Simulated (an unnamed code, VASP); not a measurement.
# Ga2Te2WS3 (2H-WTe2 under alpha-Ga2S3 ferroelectric layer, AB) in two plane-wave programs, part 2 of 2

Aim: how closely do two programs agree when they are given the same cell, functional and k mesh? Of the first pair: The structure shown is the start of the unnamed-code relaxation below; VASP solves that cell, so the two are compared at the walk's first step.

VASP 6.6.1 and the unnamed code.

So far: The starting structure; the unnamed code: relaxation, PBE with D3(BJ).

## Step 3: VASP: single point, PBE with D3(BJ), start cell, pair 1

Level of this step: PBE with D3(BJ), no spin polarisation; plane waves and PAW (Te, W, S, Ga_d) (VASP).

The same cell, functional, mesh and smearing now go to VASP, with its own data sets.

Lines of VASP's logs that name or quote its potential files are left out.

INCAR reads:

```
SYSTEM = Ga2Te2WS3
PREC = Accurate
ENCUT = 520
EDIFF = 1E-06
NELM = 120
ISMEAR = -1
SIGMA = 0.05
LREAL = .FALSE.
ALGO = Normal
GGA = PE
IVDW = 12
NBANDS = 39
LASPH = .TRUE.
LORBIT = 11
LWAVE = .FALSE.
LCHARG = .FALSE.
ISIF = 2
LDIPOL = .TRUE.
IDIPOL = 3
DIPOL = 0.5 0.5 0.509
LVHAR = .TRUE.
GGA_COMPAT = .FALSE.
EFERMI = MIDGAP
NELMDL = -8
KPAR = 2
```

POSCAR reads:

```
Ga2Te2WS3
1.0
    3.6000000000      0.0000000000      0.0000000000
   -1.8000000000      3.1176910000      0.0000000000
    0.0000000000      0.0000000000     57.6379170000
Te W S Ga
2 1 3 2
Direct
    0.3333333868      0.6666667736      0.3842956365
    0.3333333868      0.6666667736      0.4534104173
    0.0000000000      0.0000000000      0.4188530269
    0.3333333868      0.6666667736      0.5080619412
    0.6666666132      0.3333332264      0.5670075829
    0.3333333868      0.6666667736      0.6157043635
    0.6666666132      0.3333332264      0.5276237863
    0.0000000000      0.0000000000      0.5940172508
```

KPOINTS reads:

```
Automatic mesh
0
Gamma
12 12 1
0 0 0
```

PAW data sets: Te, W, S and Ga_d (PBE family, release 64).

Command:

```bash
$ mpirun -np 2 vasp_std
```

Numbers of over 12 decimals in the logs are rounded to 6 here.

Output:

```text
[banner, memory and clock lines left out]
running    2 mpi-ranks, on    1 nodes
 distrk:  each k-point on    1 cores,    2 groups
 distr:  one band on    1 cores,    1 groups

 POSCAR found type information on POSCAR TeW S Ga
 POSCAR found :  4 types and       8 ions
 LDA part: xc-table for (Slater+PW92), standard interpolation
|                                                                             |
|           W    W    AA    RRRRR   N    N  II  N    N   GGGG   !!!           |
|           W    W   A  A   R    R  NN   N  II  NN   N  G    G  !!!           |
|           W    W  A    A  R    R  N N  N  II  N N  N  G       !!!           |
|           W WW W  AAAAAA  RRRRR   N  N N  II  N  N N  G  GGG   !            |
|           WW  WW  A    A  R   R   N   NN  II  N   NN  G    G                |
|           W    W  A    A  R    R  N    N  II  N    N   GGGG   !!!           |
|                                                                             |
|     One of the lattice vectors is very long (>50 A), but AMIN is rather     |
|     large. This can spoil convergence since charge sloshing might occur     |
|     along the long lattice vector. If problems with convergence are         |
|     observed, try to decrease AMIN to a smaller value (e.g. 0.01).          |
|     Note: This warning only applies if the self-consistency cycle is        |
|     used.                                                                   |
|                                                                             |

 POSCAR, INCAR and KPOINTS ok, starting setup
 FFT: planning ... GRIDC
 FFT: planning ... GRID_SOFT
 FFT: planning ... GRID
 WAVECAR not read
 entering main loop
       N       E                     dE             d eps       ncg     rms          rms(c)
DAV:   1     0.455339428870E+03    0.45534E+03   -0.23613E+04  1722   0.128E+03
DAV:   2     0.256314863032E+02   -0.42971E+03   -0.41821E+03  2089   0.270E+02
DAV:   3    -0.380610175837E+02   -0.63693E+02   -0.63004E+02  1976   0.107E+02
DAV:   4    -0.416433520771E+02   -0.35823E+01   -0.35439E+01  2197   0.286E+01
DAV:   5    -0.417391169979E+02   -0.95765E-01   -0.95407E-01  2162   0.440E+00
DAV:   6    -0.417424001947E+02   -0.32832E-02   -0.32812E-02  2333   0.770E-01
DAV:   7    -0.417424760863E+02   -0.75892E-04   -0.75884E-04  2154   0.125E-01
DAV:   8    -0.417424785167E+02   -0.24303E-05   -0.24301E-05  2260   0.203E-02    0.187E+01
DAV:   9    -0.403156175410E+02    0.14269E+01   -0.54070E+00  2280   0.325E+01    0.110E+01
DAV:  10    -0.426703542016E+02   -0.23547E+01   -0.11561E+01  2036   0.228E+01    0.115E+01
DAV:  11    -0.884498348752E+02   -0.45779E+02   -0.21707E+02  2589   0.646E+01    0.290E+01
DAV:  12    -0.386860266461E+02    0.49764E+02   -0.63741E+01  1982   0.331E+01    0.553E+00
DAV:  13    -0.398674324577E+02   -0.11814E+01   -0.12632E+01  1790   0.106E+01    0.271E+00
DAV:  14    -0.398313301156E+02    0.36102E-01   -0.97406E-01  1793   0.554E+00    0.179E+00
[...]
DAV:  54    -0.397688518175E+02    0.19953E-02   -0.37981E-03  2137   0.669E-01    0.596E-02
DAV:  55    -0.397688866459E+02   -0.34828E-04   -0.87378E-04  1704   0.104E-01    0.398E-02
DAV:  56    -0.397689130442E+02   -0.26398E-04   -0.62436E-05  1952   0.447E-02    0.306E-02
DAV:  57    -0.397689243551E+02   -0.11311E-04   -0.13368E-05  1682   0.172E-02    0.227E-02
DAV:  58    -0.397689655973E+02   -0.41242E-04   -0.12939E-05  1845   0.360E-02    0.200E-02
DAV:  59    -0.397689237256E+02    0.41872E-04   -0.31639E-05  1903   0.592E-02    0.224E-02
DAV:  60    -0.397689055879E+02    0.18138E-04   -0.19609E-05  1748   0.319E-02    0.175E-02
DAV:  61    -0.397689064808E+02   -0.89289E-06   -0.95414E-06  1532   0.105E-02
   1 F= -.42327382E+02 E0= -.42327374E+02  d E =-.147659E-04
```

Parts of OUTCAR (step 3):

```text
ion  position               nearest neighbor table
   1  0.333  0.667  0.384-   3 2.88   3 2.88   3 2.88
   2  0.333  0.667  0.453-   3 2.88   3 2.88   3 2.88   4 3.15
   3  0.000  0.000  0.419-   2 2.88   2 2.88   1 2.88   1 2.88   2 2.88   1 2.88
   4  0.333  0.667  0.508-   7 2.36   7 2.36   7 2.36   2 3.15
   5  0.667  0.333  0.567-   7 2.27   8 2.60   8 2.60   8 2.60
   6  0.333  0.667  0.616-   8 2.43   8 2.43   8 2.43
   7  0.667  0.333  0.528-   5 2.27   4 2.36   4 2.36   4 2.36
   8  0.000  0.000  0.594-   6 2.43   6 2.43   6 2.43   5 2.60   5 2.60   5 2.60

  LATTYP: Found a hexagonal cell.
 ALAT       =     3.6000000000
 C/A-ratio  =    16.0105325000

 Subroutine GETGRP returns: Found  6 space group operations
 (whereof  6 operations were pure point group operations)

The static configuration has the point symmetry C_3v.

 Found     19 irreducible k-points:

   k-points           NKPTS =     19   k-points in BZ     NKDIM =     19   number of bands    NBANDS=     39

   dimension x,y,z NGX =    28 NGY =   28 NGZ =  432
   dimension x,y,z NGXF=    56 NGYF=   56 NGZF=  864

   ENCUT  =  520.0 eV  38.22 Ry    6.18 a.u.   6.69  6.69107.17*2*pi/ulx,y,z

   NELECT =      62.0000    total number of electrons

 k-points in reciprocal lattice and weights: Automatic mesh
   0.00000000  0.00000000  0.00000000       0.007
   0.08333333 -0.00000000  0.00000000       0.042
   0.16666667  0.00000000  0.00000000       0.042
   0.25000000 -0.00000000  0.00000000       0.042
   0.33333333  0.00000000  0.00000000       0.042
   0.41666667 -0.00000000  0.00000000       0.042
   0.50000000 -0.00000000  0.00000000       0.021
   0.08333333  0.08333333  0.00000000       0.042
   0.16666667  0.08333333  0.00000000       0.083
[...]
0.33333333  0.25000000  0.00000000       0.083
   0.33333333  0.33333333  0.00000000       0.014

 dipolmoment           0.000000      0.000000      0.098075 electrons x Angstroem

 average (electrostatic) potential at core
       1 -96.6175       2 -96.6120       3 -48.3053       4 -94.9594       5 -93.7624
       6 -93.2057       7 -73.7099       8 -72.5822

 E-fermi :  -1.8772

 k-point     1 :       0.0000    0.0000    0.0000
  band No.  band energies     occupation
    ...
     27      -2.9345      2.00000
     28      -2.9345      2.00000
     29      -2.9281      2.00000
     30      -2.8436      2.00000
     31      -2.8436      2.00000
     32      -1.2912      0.00002
     33       0.0123      0.00000
     34       0.3929      0.00000
     35       0.3929      0.00000
     36       0.4776      0.00000
    ...

 k-point     2 :       0.0833   -0.0000    0.0000
  band No.  band energies     occupation
    ...
     27      -3.2483      2.00000
     28      -2.9754      2.00000
     29      -2.9668      2.00000
     30      -2.8878      2.00000
     31      -2.8668      2.00000
     32      -0.9876      0.00000
     33      -0.0488      0.00000
     34       0.0439      0.00000
     35       0.3003      0.00000
     36       0.3176      0.00000
    ...

 k-point     3 :       0.1667    0.0000    0.0000
  band No.  band energies     occupation
    ...
     27      -3.2957      2.00000
     28      -3.2884      2.00000
     29      -3.2569      2.00000
     30      -2.9274      2.00000
     31      -2.9022      2.00000
     32      -0.8290      0.00000
     33      -0.6021      0.00000
     34      -0.3297      0.00000
     35      -0.0605      0.00000
     36       0.4805      0.00000
    ...

 Edisp (eV)   -2.55848

  Total      -6.00103    -6.00103   -10.72495    -0.00000     0.00000     0.00000
  in kB     -14.86252   -14.86251   -26.56208    -0.00000     0.00000     0.00000
  external pressure =      -18.76 kB  Pullay stress =        0.00 kB

  energy-cutoff  :      520.00
  volume of cell :      646.91
      direct lattice vectors                 reciprocal lattice vectors
     3.600000000  0.000000000  0.000000000     0.277777778  0.160375098  0.000000000
    -1.800000000  3.117691000  0.000000000     0.000000000  0.320750196  0.000000000
     0.000000000  0.000000000 57.637917000     0.000000000  0.000000000  0.017349690

 POSITION                                       TOTAL-FORCE (eV/Angst)
 -----------------------------------------------------------------------------------
      0.00000      2.07846     22.15000        -0.000000      0.000000      2.321180
      0.00000      2.07846     26.13363         0.000000      0.000000     -2.875621
      0.00000      0.00000     24.14182         0.000000      0.000000     -0.118324
      0.00000      2.07846     29.28363         0.000000      0.000000      1.029411
      1.80000      1.03923     32.68114        -0.000000     -0.000000     -0.345248
      0.00000      2.07846     35.48792        -0.000000      0.000000     -0.934122
      1.80000      1.03923     30.41114        -0.000000     -0.000000      0.372681
      0.00000      0.00000     34.23792         0.000000      0.000000      0.550044
 -----------------------------------------------------------------------------------
    total drift:                               -0.000002     -0.000219     -0.000184

  FREE ENERGIE OF THE ION-ELECTRON SYSTEM (eV)
  ---------------------------------------------------
  free  energy   TOTEN  =       -42.3273815731 eV

  energy  without entropy=      -42.3273668072  energy(sigma->0) =      -42.32737419

 vacuum level on the upper side and lower side of the slab         3.812         2.232

 total charge
# of ion       s       p       d       tot
------------------------------------------
    1        1.385   1.917   0.046   3.348
    2        1.396   1.918   0.049   3.363
    3        0.458   0.405   3.884   4.748
    4        1.360   2.357   0.000   3.717
    5        1.347   2.370   0.000   3.717
    6        1.359   2.327   0.000   3.685
    7        0.836   0.725  10.041  11.603
    8        0.779   0.634  10.049  11.463
--------------------------------------------------
tot          8.919  12.654  24.070  45.644

[... 3 further parts left out ...]
```

This run has no spin polarisation, so a moment on W, if there is one, isn't seen.

## Step 4: Differences

Known differences besides the potentials themselves: the unnamed code cuts the interaction across the vacuum, VASP repeats the sheet with a dipole correction (LDIPOL); the data sets hold 90 valence electrons in the unnamed code (on its default PAW (the set named soft_2) files) and 62 in VASP; the cutoff is 420 eV in the unnamed code and 520 eV in VASP. Total energies have different zeros and are not compared.

Forces (eV/Å; atoms numbered as in POSCAR):

| atom | unnamed code x, y, z | VASP x, y, z |
| --- | --- | --- |
| Te1 | 0.000, 0.000, 2.248 | 0.000, 0.000, 2.321 |
| Te2 | 0.000, 0.000, -2.803 | 0.000, 0.000, -2.876 |
| W3 | 0.000, 0.000, -0.118 | 0.000, 0.000, -0.118 |
| S4 | 0.000, 0.000, 1.032 | 0.000, 0.000, 1.029 |
| S5 | 0.000, 0.000, -0.326 | 0.000, 0.000, -0.345 |
| S6 | 0.000, 0.000, -0.933 | 0.000, 0.000, -0.934 |
| Ga7 | 0.000, 0.000, 0.364 | 0.000, 0.000, 0.373 |
| Ga8 | 0.000, 0.000, 0.537 | 0.000, 0.000, 0.550 |

The forces differ by 22 meV/Å r.m.s., which is 2.6 % of the r.m.s. force of 0.821 eV/Å (both taken over all components). Where the cell holds vacuum, a pressure given here is an average over it and none of the material.

## Step 5: unnamed code: relaxation, PBE with D3(BJ)

This run makes the geometry at which the two programs are then compared.

The structure compared here is the end of the unnamed-code relaxation.

This is the run of step 2 again, met here at its other cell.

## Step 6: VASP: single point, PBE with D3(BJ), relaxed cell, pair 2

The same cell, functional, mesh and smearing now go to VASP, with its own data sets.

INCAR is that of step 3.

POSCAR reads:

```
Ga2Te2WS3
1.0
    3.5622752153      0.0000000000      0.0000000000
   -1.7811376077      3.0850208317      0.0000000000
    0.0000000000      0.0000000000     57.6379173300
Te W S Ga
2 1 3 2
Direct
    0.3333333333      0.6666666667      0.3834681794
    0.3333333333      0.6666666667      0.4460157447
    0.0000000000      0.0000000000      0.4147468909
    0.3333333333      0.6666666667      0.5123161492
    0.6666666667      0.3333333333      0.5692289268
    0.3333333333      0.6666666667      0.6161513347
    0.6666666667      0.3333333333      0.5310614387
    0.0000000000      0.0000000000      0.5959853385
```

KPOINTS is that of step 3.

Command:

```bash
$ mpirun -np 2 vasp_std
```

Output:

```text
[banner, memory and clock lines left out]
running    2 mpi-ranks, on    1 nodes
[...]
LDA part: xc-table for (Slater+PW92), standard interpolation
 [... a notice as in an earlier step ...]

 POSCAR, INCAR and KPOINTS ok, starting setup
[...]
entering main loop
       N       E                     dE             d eps       ncg     rms          rms(c)
DAV:   1     0.469325275475E+03    0.46933E+03   -0.23716E+04  1690   0.129E+03
DAV:   2     0.249847908839E+02   -0.44434E+03   -0.43289E+03  2113   0.276E+02
DAV:   3    -0.389937016299E+02   -0.63978E+02   -0.63266E+02  2055   0.109E+02
DAV:   4    -0.421518951831E+02   -0.31582E+01   -0.31356E+01  2144   0.279E+01
[...]
DAV:  27    -0.405396113417E+02   -0.37473E-05   -0.53499E-08   995   0.105E-03    0.338E-04
DAV:  28    -0.405396149456E+02   -0.36039E-05   -0.43833E-08  1043   0.673E-04    0.466E-04
DAV:  29    -0.405396155661E+02   -0.62055E-06   -0.58703E-09   944   0.475E-04
   1 F= -.43134647E+02 E0= -.43134647E+02  d E =-.122847E-05
```

OUTCAR, selected parts (step 6):

```text
 Edisp (eV)   -2.59503

  Total      -0.25510    -0.25510    -0.30552     0.00000     0.00000     0.00000
  in kB      -0.64524    -0.64524    -0.77279     0.00000     0.00000     0.00000
  external pressure =       -0.69 kB  Pullay stress =        0.00 kB

 POSITION                                       TOTAL-FORCE (eV/Angst)
 -----------------------------------------------------------------------------------
     -0.00000      2.05668     22.10231         0.000000     -0.000000      0.070261
     -0.00000      2.05668     25.70742        -0.000000     -0.000000     -0.069862
      0.00000      0.00000     23.90515         0.000000     -0.000000     -0.001162
     -0.00000      2.05668     29.52884         0.000000     -0.000000     -0.002370
      1.78114      1.02834     32.80917        -0.000000     -0.000000     -0.032892
     -0.00000      2.05668     35.51368        -0.000000     -0.000000     -0.004865
      1.78114      1.02834     30.60928         0.000000      0.000000      0.022193
      0.00000      0.00000     34.35135         0.000000     -0.000000      0.018697
 -----------------------------------------------------------------------------------
    total drift:                               -0.000001      0.000001      0.000411

  FREE ENERGIE OF THE ION-ELECTRON SYSTEM (eV)
  ---------------------------------------------------
  free  energy   TOTEN  =       -43.1346471866 eV

  energy  without entropy=      -43.1346459582  energy(sigma->0) =      -43.13464657

[... 1 part as in an earlier step ...]

[... 2 further parts left out ...]
[key lines of the parts left out:]
E-fermi :  -1.8543
```

## Step 7: Comparison

What differs besides the data sets and the points named for the pairs above, as far as they apply: the data sets hold 90 valence electrons in the unnamed code (on its default PAW (the set named soft_2) files) and 62 in VASP. Total energies have different zeros and are not compared.

The two programs side by side:

| quantity | unnamed code | VASP | difference |
| --- | --- | --- | --- |
| gap on the k mesh (eV) | 1.037 | 1.028 | +0.009 |

Forces (eV/Å; atoms numbered as in POSCAR):

| atom | unnamed code x, y, z | VASP x, y, z |
| --- | --- | --- |
| Te1 | 0.000, 0.000, 0.000 | 0.000, 0.000, 0.070 |
| Te2 | 0.000, 0.000, 0.000 | 0.000, 0.000, -0.070 |
| W3 | 0.000, 0.000, -0.001 | 0.000, 0.000, -0.001 |
| S4 | 0.000, 0.000, 0.000 | 0.000, 0.000, -0.002 |
| S5 | 0.000, 0.000, 0.003 | 0.000, 0.000, -0.033 |
| S6 | 0.000, 0.000, -0.001 | 0.000, 0.000, -0.005 |
| Ga7 | 0.000, 0.000, -0.002 | 0.000, 0.000, 0.022 |
| Ga8 | 0.000, 0.000, 0.000 | 0.000, 0.000, 0.019 |

The forces differ by 22 meV/Å r.m.s., where the r.m.s. force is 0.001 eV/Å in the unnamed code and 0.022 eV/Å in VASP: the atoms lie near their places of rest in the unnamed code, so a percentage would say little (all taken over all components). A gap on the mesh is an upper bound, since the band edges may lie between its points; neither run holds spin-orbit coupling, which can move the band edges of a compound of W. Where the cell holds vacuum, a pressure given here is an average over it and none of the material.

## Step 8: What the set-up changes

Further runs change the set-up of one program: the unnamed code's method, potentials or start, or VASP's data sets, cutoff or form of LDA. The table gives the unnamed code less VASP for each quantity, since a change that brings one quantity closer may part another.

| run | r.m.s. force difference (meV/Å) | gap on the k mesh (eV) |
| --- | --- | --- |
| as above | 22 | 0.0091 |
| VASP with the data sets Te, W_sv, S and Ga_sv_GW and a cutoff of 530 eV | 7.7 | 0.0051 |

## Step 9: What came out

- r.m.s. force difference (single point, PBE with D3(BJ), start cell, pair 1): 2.6 % of the r.m.s. force
- r.m.s. force difference (single point, PBE with D3(BJ), relaxed cell, pair 2): 22 meV/Å

In words: The r.m.s. force difference is 22 meV/Å (single point, PBE with D3(BJ), relaxed cell, pair 2), beyond the 12 meV/Å picked in this series as the mark of a large difference. The data sets hold unlike numbers of valence electrons (90 in the unnamed code and 62 in VASP), so part of the differences may come from the potentials. Single point, PBE with D3(BJ), relaxed cell, pair 2, VASP with the data sets Te, W_sv, S and Ga_sv_GW and a cutoff of 530 eV: r.m.s. force difference goes from 22 to 7.7 meV/Å; the difference in gap on the k mesh goes from 0.0091 to 0.0051 eV. Such differences can come from data sets, numerical settings and the points named under the comparisons, not from the functional's error against experiment.

[Lines on the potential files, build, host, timing and source positions are cut from VASP's logs without a mark.]

[Logs are printed without paths, hosts, clocks, repeated set-up lines and the standing remarks that a program may print on its own settings, such as how far it seeks lower states.]

[Hosts, paths, dates, database ids (printed as entryN), source tags and the programs' standing remarks are cut or masked in the printed files.]

[VASP runs that did not converge can be left out without a line of their own.]
